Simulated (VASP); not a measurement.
Data:

```xyz
4
Lattice="2.0397 -3.5329 0.0000 2.0397 3.5329 0.0000 0.0000 0.0000 5.5402" Properties=species:S:1:pos:R:3 pbc="T T T"
Mn     2.0397     3.5329     2.7701
Mn     2.0397     3.5329     0.0000
Sb     2.0397     1.1776     1.3850
Sb     2.0397    -1.1776     4.1551
```
Starting moments (μB, in the order of the record's atoms Mn Mn Sb Sb): 3.2 3.2 -0.1 -0.1.

Computed with PBE GGA, VASP's PBE PAW potentials (set 64) (plane waves; VASP). Run with 480 eV cut-off, 8×8×6 Γ-centred mesh, first-order Methfessel-Paxton smearing of 0.10 eV, potentials Mn_pv Sb.

Unless said otherwise, spin-orbit coupling is left out, though it shifts the bands of the heavy elements here.

Question: Predict the cell moment, energy per atom (σ→0), band gap (on the k-mesh) with the smallest direct gap where there is one.

Answer: 
| Quantity | Result |
|---|---|
| band gap (on the k-mesh) | none (metal, semimetal or under 0.01 eV) |
| cell moment | 6.23 μB |
| energy per atom (σ→0) | -636.0 kJ/mol of atoms |

Question: Give the moment on each site (PAW-sphere projection).

Answer: 
```
site  moment (μB)
----  -----------
Mn1          3.16
Mn2          3.16
Sb3         -0.12
Sb4         -0.12
```

Total energies compare only between runs with the same potentials, cut-off and functional.

The compound is MnSb in the NiAs type structure. This cell was strained or had an atom moved on purpose.
